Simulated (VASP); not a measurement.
OSZICAR of a VASP run on Al:

OSZICAR:
```
       N       E                     dE             d eps       ncg     rms          rms(c)
DAV:   1    -0.102482848306E+02   -0.10248E+02   -0.57999E-05   232   0.315E-02    0.600E-03
DAV:   2    -0.102482788227E+02    0.60079E-05   -0.20380E-05   224   0.189E-02    0.170E-03
DAV:   3    -0.102482782578E+02    0.56482E-06   -0.20689E-06   232   0.790E-03    0.939E-04
DAV:   4    -0.102482783606E+02   -0.10278E-06   -0.10868E-07   160   0.263E-03
   1 F= -.10248278E+02 E0= -.10246507E+02  d E =-.531276E-02
```

**Question.** Which electronic solver shows in the log?

**Answer.** It is blocked Davidson (ALGO = Normal, or the opening steps of other solvers). The INCAR had ALGO = Normal.

**Question.** Can the final energy be trusted as converged?

**Answer.** The calculation finished and met its thresholds. It stopped with EDIFF = 1E-6, NELM = 100 (PBE GGA, plane waves, VASP's PBE PAW potentials (set 64)).

The cell is a thin slab with vacuum, built from Al (fcc).
